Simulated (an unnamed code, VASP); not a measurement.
**TeMoS in two plane-wave programs**

Wanted: the spread between two codes on one cell, functional and k mesh. The cell is taken from a series of runs on this material, whose earlier steps may have relaxed, scaled, displaced or heated it; both programs get it as it stands.

Program: the unnamed code. Level of theory: plane waves, with VASP 6.6.1 beside it; PBE0. Results are calculated unless marked as measured.

## 1. Set-up

The cell holds 3 atoms: 1 Mo, 1 S and 1 Te. Cell: a = 3.367 Å, b = 3.367 Å, c = 30.000 Å, α = 90.0°, β = 90.0°, γ = 120.0°. Vacuum lies along c.

## 2. The unnamed code: single point, PBE0

The unnamed code runs on its default PAW (the set named soft_2) files.

With cell and atoms fixed, the geometry can't cause a difference; cores, projectors, grids and the points listed under the comparison can.

File input.yaml:

```yaml
crystal:
  lattice:
    - [3.3671754282, 0.0, 0.0]
    - [-1.6835877141, 2.9160594598, 0.0]
    - [0.0, 0.0, 30.0]
  atoms:
    - { symbol: Mo, position: [0.3333333333, 0.6666666667, 0.5072013274] }
    - { symbol: S, position: [0.6666666667, 0.3333333333, 0.5562519844] }
    - { symbol: Te, position: [0.6666666667, 0.3333333333, 0.4437480156] }
  periodic: [true, true, false]
kpoints:
  mp_grid: { grid: [6, 6, 1] }
  band_path:
    path: [[0.0, 0.0, 0.0], [0.5, 0.0, 0.0], [0.3333333333, 0.3333333333, 0.0]]
    npoints: 1
hamiltonian:
  xc: pbe0
scf:
  occupations: { method: fixed }
  n_extra_bands: 5
output:
  eigenvalues: true
```

Run with:

```sh
$ dft run input.yaml --threads 3 --pin off --max-ram 92160MiB --backend cuda --events-out ev --progress --plain --runs-dir out --devices 1 --max-vram 13GiB
```

Numbers of over 12 decimals in the logs are rounded to 6 here.

Output:

```text
scf.n_extra_bands = 5 over 18 filled bands (N_el = 36.0): the run solves 23 bands
GPUs: using 1 of 1 available (devices: 1).
Engine: dft, x86_64-unknown-linux-gnu
Pseudopotentials: kind: paw
Pseudopotential: Mo, paw, valence charge 14, recommended cutoff 420 eV (normal), Mo.paw
Pseudopotential: S, paw, valence charge 6, recommended cutoff 420 eV (normal), S.paw
Pseudopotential: Te, paw, valence charge 16, recommended cutoff 420 eV (normal), Te.paw
Functional definition: PBE0
  parameter a = 0.25
  parameter kappa = 0.804
  parameter beta = 0.066725
  exchange = (1 - a)*pbe_x(kappa = kappa, mu = beta*pi^2/3) + a*exact_x
  correlation = pbe_c(beta = beta)
davidson cushion auto → on  (no smearing: the cushion is to keep the highest requested band from converging to the state above it; pin scf.eigensolver.cushion to override)
device memory: the entry about to start is reckoned to put 2.5 GiB on a device that reports 37.2 GiB free (of which the cap on the GPU budget leaves the run 13.0 GiB)
GPU FFT provider: cuFFT
GPU libraries: cuBLAS 13.8.2, cuFFT 12.4.0, cuSOLVER 12.3.4
Crystal: 3 atoms, lattice volume = 294.567 Å³
Basis set: ecut = 420 eV, 5825 PW (Γ)
Bands: 23, of which v1, the nominal top of the filled ones, is band 18 counted from 1 (17 counted from 0)
Symmetry: 6 space group operations
Space group: P3m1 (ITA 156), of the structure as read, at distance tolerance 6.7e-5 Å
k-points: 7 of 36 (time reversal used)
Non-local potential: Mo, projectors of the file, l = 0: 3, l = 1: 2, l = 2: 2, l = 3: 1
Non-local potential: S, projectors of the file, l = 0: 2, l = 1: 2, l = 2: 2
Non-local potential: Te, projectors of the file, l = 0: 2, l = 1: 2, l = 2: 2, l = 3: 2
PAW form: soft (Blöchl's): semilocal exchange-correlation on the pseudo side does not see the compensation charge
PAW frozen core: Mo, regenerated for the run's functional, and the local potential with it (the file was generated under x = pbe(κ = 0.804, μ = 0.219515), c = pbe(β = 0.066725))
PAW frozen core: S, regenerated for the run's functional, and the local potential with it (the file was generated under x = pbe(κ = 0.804, μ = 0.219515), c = pbe(β = 0.066725))
PAW frozen core: Te, regenerated for the run's functional, and the local potential with it (the file was generated under x = pbe(κ = 0.804, μ = 0.219515), c = pbe(β = 0.066725))
PAW one-centre angular grid: Mo, 590 points (default); XC on 64 Gauss nodes
PAW one-centre angular grid: S, 110 points (default); XC on 64 Gauss nodes
PAW one-centre angular grid: Te, 590 points (default); XC on 64 Gauss nodes
Initial density: superposition of atomic densities (neutral atoms: chi_scale 0, normalization atom), corrected by the library's trained network
Initial wavefunctions: pseudopotential atomic-orbital guess
GPU buffer pool allocated for 124416 grid points (all kernels)
GPU transforms: local potential and band sums: pruned to the plane-wave sphere, on 24×24×216
Functional: x = pbe(κ = 0.804, μ = 0.219515), c = pbe(β = 0.066725), warm-up for x = 0.75 pbe(κ = 0.804, μ = 0.219515) + 0.25 exact, c = pbe(β = 0.066725)
SCF iter   1: F=—  HF=-12839.563324 eV  |F-HF|=—  |Δ(HF+E_count)|=         —  Δρ=2.77e-3  dr2=3.40e-2  ethr=1.77e-3  ⟨swp⟩=12.9  Hψ=777  notcnv=0
preconditioner: auto → none  [insulator: Δε(μ)=1.000 eV  Ē_g=7.846 eV  n_scr=18 (ndim 8)  ℏωp=9.2 eV  f_vac=0.755]
SCF iter   2: F=—  HF=-12839.618665 eV  |F-HF|=—  |Δ(HF+E_count)|=   5.53e-2  Δρ=4.06e-3  dr2=6.65e-1  ethr=9.46e-5  ⟨swp⟩=6.1  Hψ=531  notcnv=0  defer=3
SCF iter   3: F=—  HF=-12839.570354 eV  |F-HF|=—  |Δ(HF+E_count)|=   4.83e-2  Δρ=1.36e-3  dr2=3.43e-2  ethr=9.46e-5  ⟨swp⟩=4.6  Hψ=463  notcnv=0
iter 4 solved again at ethr=2.51e-6 eV; its pass at ethr=9.46e-5 eV (dr2=9.05e-4 eV) is discarded
SCF iter   4: F=—  HF=-12839.569221 eV  |F-HF|=—  |Δ(HF+E_count)|=   1.13e-3  Δρ=5.96e-4  dr2=8.39e-4  ethr=2.51e-6  ⟨swp⟩=4.3  Hψ=793  notcnv=0
SCF iter   5: F=—  HF=-12839.570018 eV  |F-HF|=—  |Δ(HF+E_count)|=   7.97e-4  Δρ=4.37e-4  dr2=1.91e-3  ethr=2.33e-6  ⟨swp⟩=5.3  Hψ=463  notcnv=0  defer=4
SCF iter   6: F=-12839.569833 eV  HF=-12839.569828 eV  |F-HF|=5.53e-6  |Δ(HF+E_count)|=   1.90e-4  Δρ=1.02e-4  dr2=1.82e-5  ethr=2.33e-6  ⟨swp⟩=4.3  Hψ=418  notcnv=0  defer=4
SCF 1 stopped early in 6 iterations: F = -12839.569833 eV  dr2 = 1.82e-5
  greatest PAW one-centre occupation: 0.998 electrons in one spin orbital (limit 2), on the Mo atom at site 0 (counted from 0), in its partial waves of l = 0
device memory: the entry about to start is reckoned to put 3.1 GiB on a device that reports 49.8 GiB free (of which the cap on the GPU budget leaves the run 13.0 GiB)
GPU FFT provider: cuFFT
GPU libraries: cuBLAS 13.8.2, cuFFT 12.4.0, cuSOLVER 12.3.4
Initial density: handed on by an earlier stage of this run
Initial wavefunctions: those handed on with the density
GPU buffer pool allocated for 124416 grid points (all kernels)
GPU transforms: local potential and band sums: pruned to the plane-wave sphere, on 24×24×216
Functional: x = 0.75 pbe(κ = 0.804, μ = 0.219515) + 0.25 exact, c = pbe(β = 0.066725)
Exchange kernel: α = 0.2500, full range, Wigner–Seitz truncation, v(0) = 16228.0087 eV·Å³, q-mesh 6×6×1, nearest image of the exchange supercell L = 20.20 Å, pair-density grid 18×18×135, without the augmentation charges, whose exchange is taken in its separable form by FFT convolution over the k-point mesh (sized by the pseudopotential files, 20×20×216 at the most), smooth part of the exact exchange by density-matrix convolution in up to 6.61 GiB of GPU memory as planned if the GPU has room (build and FFT work areas not counted)
Frozen-core exchange: fock
SCF iter   1: F=—  HF=-12845.395877 eV  |F-HF|=—  |Δ(HF+E_count)|=         —  Δρ=5.29e-3  dr2=1.75e-1  ethr=5.07e-7  ⟨swp⟩=12.3  Hψ=954  notcnv=0
preconditioner: auto → none  [insulator: Δε(μ)=2.223 eV  Ē_g=9.877 eV  n_scr=18 (ndim 8)  ℏωp=9.2 eV  f_vac=0.754]
SCF iter   2: F=—  HF=-12845.431025 eV  |F-HF|=—  |Δ(HF+E_count)|=   3.51e-2  Δρ=6.12e-3  dr2=4.38e-1  ethr=5.07e-7  ⟨swp⟩=7.9  Hψ=845  notcnv=0  defer=2  recentre
SCF iter   3: F=—  HF=-12845.368844 eV  |F-HF|=—  |Δ(HF+E_count)|=   6.22e-2  Δρ=2.44e-3  dr2=3.22e-2  ethr=5.07e-7  ⟨swp⟩=7.3  Hψ=820  notcnv=0  defer=1
[...]
SCF iter   6: F=—  HF=-12845.373812 eV  |F-HF|=—  |Δ(HF+E_count)|=   3.47e-4  Δρ=1.23e-4  dr2=1.33e-4  ethr=5.07e-7  ⟨swp⟩=4.6  Hψ=524  notcnv=0  defer=1
SCF iter   7: F=—  HF=-12845.374289 eV  |F-HF|=—  |Δ(HF+E_count)|=   4.76e-4  Δρ=1.46e-4  dr2=1.13e-4  ethr=1.32e-7  ⟨swp⟩=4.9  Hψ=522  notcnv=0
SCF iter   8: F=—  HF=-12845.374270 eV  |F-HF|=—  |Δ(HF+E_count)|=   1.89e-5  Δρ=2.36e-5  dr2=1.71e-5  ethr=1.32e-7  ⟨swp⟩=3.7  Hψ=422  notcnv=0  defer=1
SCF iter   9: F=-12845.374269 eV  HF=-12845.374269 eV  |F-HF|=9.22e-9  |Δ(HF+E_count)|=   1.11e-6  Δρ=2.54e-6  dr2=5.52e-6  ethr=3.23e-8  ⟨swp⟩=4.3  Hψ=394  notcnv=0  defer=3
SCF 2 stopped early in 9 iterations: F = -12845.374269 eV  dr2 = 5.52e-6
hybrid outer 1: dexx = +1.449e-2 eV, tail = 7.68e-5 eV
GPU FFT provider: cuFFT
GPU libraries: cuBLAS 13.8.2, cuFFT 12.4.0, cuSOLVER 12.3.4
GPU buffer pool allocated for 124416 grid points (all kernels)
GPU transforms: local potential and band sums: pruned to the plane-wave sphere, on 24×24×216
Exchange kernel: α = 0.2500, full range, Wigner–Seitz truncation, v(0) = 16228.0087 eV·Å³, q-mesh 6×6×1, nearest image of the exchange supercell L = 20.20 Å, pair-density grid 18×18×135, without the augmentation charges, whose exchange is taken in its separable form by FFT convolution over the k-point mesh (sized by the pseudopotential files, 20×20×216 at the most), smooth part of the exact exchange by density-matrix convolution in up to 6.61 GiB of GPU memory as planned if the GPU has room (build and FFT work areas not counted)
Frozen-core exchange: fock
SCF iter   1: F=—  HF=-12845.374383 eV  |F-HF|=—  |Δ(HF+E_count)|=         —  Δρ=3.92e-5  dr2=1.23e-5  ethr=1.07e-6  ⟨swp⟩=2.6  Hψ=362  notcnv=0
preconditioner: auto → none  [insulator: Δε(μ)=2.132 eV  Ē_g=9.806 eV  n_scr=18 (ndim 8)  ℏωp=9.2 eV  f_vac=0.755]
iter 2 solved again at ethr=6.57e-10 eV; its pass at ethr=2.77e-8 eV (dr2=2.36e-7 eV) is discarded
SCF iter   2: F=—  HF=-12845.374382 eV  |F-HF|=—  |Δ(HF+E_count)|=   8.67e-7  Δρ=1.14e-5  dr2=8.30e-7  ethr=6.57e-10  ⟨swp⟩=4.0  Hψ=885  notcnv=0
SCF iter   3: F=—  HF=-12845.374385 eV  |F-HF|=—  |Δ(HF+E_count)|=   2.43e-6  Δρ=8.80e-6  dr2=2.66e-7  ethr=6.57e-10  ⟨swp⟩=5.6  Hψ=515  notcnv=0  defer=3
SCF iter   4: F=—  HF=-12845.374385 eV  |F-HF|=—  |Δ(HF+E_count)|=   3.69e-8  Δρ=2.38e-6  dr2=1.50e-7  ethr=4.85e-10  ⟨swp⟩=4.3  Hψ=424  notcnv=0  defer=3
SCF iter   5: F=-12845.374385 eV  HF=-12845.374385 eV  |F-HF|=4.30e-8  |Δ(HF+E_count)|=   2.27e-7  Δρ=3.63e-6  dr2=6.35e-8  ethr=2.17e-10  ⟨swp⟩=4.7  Hψ=450  notcnv=0  defer=3
SCF 3 converged in 5 iterations: F = -12845.374385 eV  dr2 = 6.35e-8
hybrid outer 2: dexx = +3.885e-6 eV, tail = 1.56e-7 eV, Δε = 3.58e-3 eV (about 2.62e-4 eV left of the loop's levels)
device memory: the entry about to start is reckoned to put 1.0 GiB on a device that reports 27.7 GiB free (of which the cap on the GPU budget leaves the run 13.0 GiB)
NSCF: frozen V_eff on 3 k-points
hybrid SCF converged: 2 outer / 14 inner (+6 warm-up), last move |dexx| = 3.88e-6 eV, tail = 1.56e-7 eV
Stability not checked: this state was not tested for a lower state beside it, because the functional holds exact exchange (a hybrid, or Hartree-Fock), whose exchange loop this test does not read (fock_operator; see scf.lower_state_search)
Free energy (F): -12845.374385 eV
Frozen-core exchange: fock
Harris-Foulkes:  -12845.374385 eV  (|F-HF|=4.30e-8)
Internal energy: -12845.374385 eV  (E = F + TS)
E sigma→0 (E₀):  -12845.374385 eV
Fermi energy:    -5.869445 eV
--- Per-component energies (eV) ---
  E_band       = -1062.413817
  E_kinetic    = 726.288254
  E_local      = -72988.635768  (includes V_loc(G=0)·N_el)
  E_nonlocal   = -141.923551
  E_hartree    = 36186.168512
  E_xc         = -312.386222
  E_vxc        = -324.943530  (∫ρ·V_xc dr)
  E_exx        = -113.000658  (= α·E_x^exact, valence–valence)
  E_paw        = -8448.515485  (= ΣΔE_a)
  E_vpaw       = -479.540809  (= ΣTr[D̂ρ^β])
  E_aug_tail   = -0.000135  (compensation charges beyond the density's cutoff)
  E_ewald      = 32247.318145
  E_core_change = -0.687476  (= ΣΔE_core)
  E_smearing   = -0.000000  (= −TS)
  E_closure    = 0.000000  (closes the sum)
  Σ components = -12845.374385   (vs F -12845.374385, Δ=7.28e-12)
--- Band table (eV; the first three rows and the last of 7) ---
  k-point 0: bands = [... 14 lower, -8.7679, -7.0518, -7.0518, -5.8694, -2.0288, -2.0288, -1.0735, -0.9741, ... 1 higher]
  k-point 1: bands = [... 14 lower, -8.7913, -7.5933, -7.3114, -6.1891, -2.7945, -2.1519, -2.1054, -1.1704, ... 1 higher]
  k-point 2: bands = [... 14 lower, -9.1787, -8.1845, -7.0255, -6.9786, -3.3188, -2.8901, -1.5386, -0.7707, ... 1 higher]
  k-point 6: bands = [... 14 lower, -9.8838, -9.4871, -8.3310, -6.2346, -3.7373, -2.4811, -1.6980, -0.2066, ... 1 higher]
  the weakly bound empty levels are not read free of the cell's end (exact_exchange)
```

Run time: 35 s. Hardware: 1 × NVIDIA H100 80GB HBM3 (shared by up to 6 runs) with 3 threads of AMD EPYC 7R13 (Zen 3), shared host; peak memory 1.6 GiB.

## 3. VASP: single point, PBE0

The same cell, functional and mesh now go to VASP, with its own data sets.

Lines of VASP's logs that name or quote its potential files are left out.

The run reads the wave functions of an earlier VASP run, which isn't shown here.

File INCAR:

```
SYSTEM = TeMoS
PREC = Accurate
ENCUT = 400
EDIFF = 1E-06
NELM = 100
ISMEAR = 0
SIGMA = 0.01
LREAL = .FALSE.
ALGO = Normal
LHFCALC = .TRUE.
AEXX = 0.25
GGA = PE
LASPH = .TRUE.
NBANDS = 19
PRECFOCK = Fast
LORBIT = 11
LWAVE = .FALSE.
LCHARG = .FALSE.
KPAR = 4
NCORE = 2
ISIF = 2
LDIPOL = .TRUE.
IDIPOL = 3
DIPOL = 0.5 0.5 0.503
LVHAR = .TRUE.
```

File POSCAR:

```
TeMoS
1.0
    3.3671754282      0.0000000000      0.0000000000
   -1.6835877141      2.9160594598      0.0000000000
    0.0000000000      0.0000000000     30.0000000000
Mo S Te
1 1 1
Direct
    0.3333333333      0.6666666667      0.5072013274
    0.6666666667      0.3333333333      0.5562519844
    0.6666666667      0.3333333333      0.4437480156
```

File KPOINTS:

```
Automatic mesh
0
Gamma
6 6 1
0 0 0
```

Potentials, in the order of the species: Mo_sv, S and Te (PBE family, release 64).

Run with:

```sh
$ mpirun -np 8 vasp_std
```

Output:

```text
[banner, memory and clock lines left out]
running    8 mpi-ranks, on    1 nodes
 distrk:  each k-point on    2 cores,    4 groups
 distr:  one band on    2 cores,    1 groups

 POSCAR found type information on POSCAR MoS Te
 POSCAR found :  3 types and       3 ions
 LDA part: xc-table for (Slater+PW92), standard interpolation
 found WAVECAR, reading the header
 POSCAR, INCAR and KPOINTS ok, starting setup
 FFT: planning ... GRIDC
 FFT: planning ... GRID_SOFT
 FFT: planning ... GRID
 reading WAVECAR
 the WAVECAR file was read successfully
 initial charge from wavefunction
 entering main loop
       N       E                     dE             d eps       ncg     rms          rms(c)
DAV:   1    -0.259850858975E+02   -0.25985E+02   -0.15800E+00   287   0.785E+00    0.117E+01
DAV:   2    -0.259571948182E+02    0.27891E-01   -0.16618E-01   287   0.324E+00    0.786E+00
DAV:   3    -0.259652686000E+02   -0.80738E-02   -0.27532E-02   311   0.882E-01    0.491E+00
DAV:   4    -0.259619641096E+02    0.33045E-02   -0.12123E-02   275   0.730E-01    0.297E+00
DAV:   5    -0.259626927723E+02   -0.72866E-03   -0.25669E-03   322   0.253E-01    0.187E+00
DAV:   6    -0.259624434935E+02    0.24928E-03   -0.11513E-03   272   0.243E-01    0.117E+00
DAV:   7    -0.259625094637E+02   -0.65970E-04   -0.15859E-04   305   0.668E-02    0.710E-01
DAV:   8    -0.259624882852E+02    0.21179E-04   -0.86884E-05   289   0.696E-02    0.425E-01
DAV:   9    -0.259624933743E+02   -0.50892E-05   -0.15030E-05   321   0.202E-02    0.263E-01
DAV:  10    -0.259624932310E+02    0.14337E-06   -0.84060E-06   257   0.186E-02
   1 F= -.25962493E+02 E0= -.25962493E+02  d E =-.314116E-89
```

Hardware: 8 MPI ranks of Intel Xeon Platinum 8124M at 3.00GHz (Skylake/Cascade Lake), shared host.

From OUTCAR (step 3):

```text
ion  position               nearest neighbor table
   1  0.333  0.667  0.507-   2 2.44   2 2.44   2 2.44   3 2.72   3 2.72   3 2.72
   2  0.667  0.333  0.556-   1 2.44   1 2.44   1 2.44
   3  0.667  0.333  0.444-   1 2.72   1 2.72   1 2.72

  LATTYP: Found a hexagonal cell.
 ALAT       =     3.3671754282
 C/A-ratio  =     8.9095447029

 Subroutine GETGRP returns: Found  6 space group operations
 (whereof  6 operations were pure point group operations)

The static configuration has the point symmetry C_3v.

 Found      7 irreducible k-points:

   k-points           NKPTS =      7   k-points in BZ     NKDIM =     36   number of bands    NBANDS=     19

   dimension x,y,z NGX =    24 NGY =   24 NGZ =  196
   dimension x,y,z NGXF=    48 NGYF=   48 NGZF=  392

   ENCUT  =  400.0 eV  29.40 Ry    5.42 a.u.   5.49  5.49 48.92*2*pi/ulx,y,z

   NELECT =      26.0000    total number of electrons

 k-points in reciprocal lattice and weights: Automatic mesh
   0.00000000  0.00000000  0.00000000       0.028
   0.16666667  0.00000000  0.00000000       0.167
   0.33333333  0.00000000  0.00000000       0.167
   0.50000000  0.00000000  0.00000000       0.083
   0.16666667  0.16666667  0.00000000       0.167
   0.33333333  0.16666667  0.00000000       0.333
   0.33333333  0.33333333  0.00000000       0.056

  exchange ACFDT corr.  =         0.00000000  see jH, gK, PRB 81, 115126

 dipolmoment           0.000000      0.000000      0.096358 electrons x Angstroem

 average (electrostatic) potential at core
       1 -78.5614       2 -89.8013       3 -92.7050

 E-fermi :  -2.9056

 k-point     1 :       0.0000    0.0000    0.0000
  band No.  band energies     occupation
    ...
      9      -6.2650      2.00000
     10      -5.9387      2.00000
     11      -4.2238      2.00000
     12      -4.2238      2.00000
     13      -3.0460      2.00000
     14       0.8085      0.00000
     15       0.8085      0.00000
     16       1.7878      0.00000
     17       1.8731      0.00000
     18       1.8731      0.00000
    ...

 k-point     2 :       0.1667    0.0000    0.0000
  band No.  band energies     occupation
    ...
      9      -6.1266      2.00000
     10      -5.9669      2.00000
     11      -4.7738      2.00000
     12      -4.4840      2.00000
     13      -3.3700      2.00000
     14       0.0219      0.00000
     15       0.6857      0.00000
     16       0.7325      0.00000
     17       1.6721      0.00000
     18       2.3142      0.00000
    ...

 k-point     3 :       0.3333    0.0000    0.0000
  band No.  band energies     occupation
    ...
      9      -7.4269      2.00000
     10      -6.3458      2.00000
     11      -5.3648      2.00000
     12      -4.2019      2.00000
     13      -4.1542      2.00000
     14      -0.4871      0.00000
     15      -0.0456      0.00000
     16       1.2883      0.00000
     17       2.0666      0.00000
     18       3.6673      0.00000
    ...

  Total       -1.8339044     -1.8339044     -1.9344549      0.0000000     -0.0000000     -0.0000000
  in kB       -9.9747931     -9.9747931    -10.5216977      0.0000000     -0.0000000     -0.0000000
  external PRESSURE =     -10.1570946 kB  Pullay stress =       0.0000000 kB

  energy-cutoff  :      400.00
  volume of cell :      294.57
      direct lattice vectors                 reciprocal lattice vectors
     3.367175428  0.000000000  0.000000000     0.296984823  0.171464268  0.000000000
    -1.683587714  2.916059460  0.000000000     0.000000000  0.342928536  0.000000000
     0.000000000  0.000000000 30.000000000     0.000000000  0.000000000  0.033333333

 POSITION                                       TOTAL-FORCE (eV/Angst)
 -----------------------------------------------------------------------------------
     -0.00000      1.94404     15.21604        -0.000000      0.000000     -0.230631
      1.68359      0.97202     16.68756        -0.000000     -0.000000     -0.404943
      1.68359      0.97202     13.31244         0.000000     -0.000000      0.635575
 -----------------------------------------------------------------------------------
    total drift:                                0.000009     -0.000005     -0.001391

  FREE ENERGIE OF THE ION-ELECTRON SYSTEM (eV)
  ---------------------------------------------------
  free  energy   TOTEN  =       -25.9624932310 eV

  energy  without entropy=      -25.9624932310  energy(sigma->0) =      -25.96249323

 vacuum level on the upper side and lower side of the slab         3.687         1.912

 total charge
# of ion       s       p       d       tot
------------------------------------------
    1        2.264   6.181   3.863  12.308
    2        1.351   2.330   0.000   3.680
    3        1.349   2.128   0.069   3.546
--------------------------------------------------
tot          4.963  10.638   3.932  19.533

[... 3 further parts left out ...]
```

The k-mesh is coarse for unscreened exact exchange, which converges slowly with it.

## 4. Side by side

Known differences besides the potentials themselves: exact exchange at q = 0 is treated differently, which shows on coarse meshes; VASP keeps PBE cores, the unnamed code makes them for the functional; fixed occupations in the unnamed code, narrow Gaussian smearing in VASP; the unnamed code cuts the interaction across the vacuum, VASP repeats the sheet with a dipole correction (LDIPOL); the data sets hold 36 valence electrons in the unnamed code (on its default PAW (the set named soft_2) files) and 26 in VASP; the cutoff is 420 eV in the unnamed code and 400 eV in VASP; VASP takes a coarser grid for exact exchange (PRECFOCK = Fast). Total energies have different zeros and are not compared.

The two programs side by side:

```
              quantity  unnamed  VASP  difference
gap on the k mesh (eV)   2.132  2.161      -0.029
```

A gap on the mesh is an upper bound, since the band edges may lie between its points. Where the cell holds vacuum, a pressure given here is an average over it and none of the material.

## 5. Outcome

| Property | Result |
| --- | --- |
| difference in gap on the k mesh (single point, PBE0) | -0.029 eV |

The difference in gap on the k mesh is -0.029 eV (single point, PBE0), within the 0.08 eV picked in this series as the mark of a large difference. The data sets hold unlike numbers of valence electrons (36 in the unnamed code and 26 in VASP), so part of the differences may come from the potentials. Such differences can come from data sets, numerical settings and the points named under the comparisons, not from the functional's error against experiment.

[Lines on the potential files, build, host, timing and source positions are cut from VASP's logs without a mark.]

[Logs are printed without paths, hosts, clocks, repeated set-up lines and the standing remarks that a program may print on its own settings, such as how far it seeks lower states.]

[Hosts, paths, dates, database ids (printed as entryN), source tags and the programs' standing remarks are cut or masked in the printed files.]

[VASP runs that did not converge can be left out without a line of their own.]
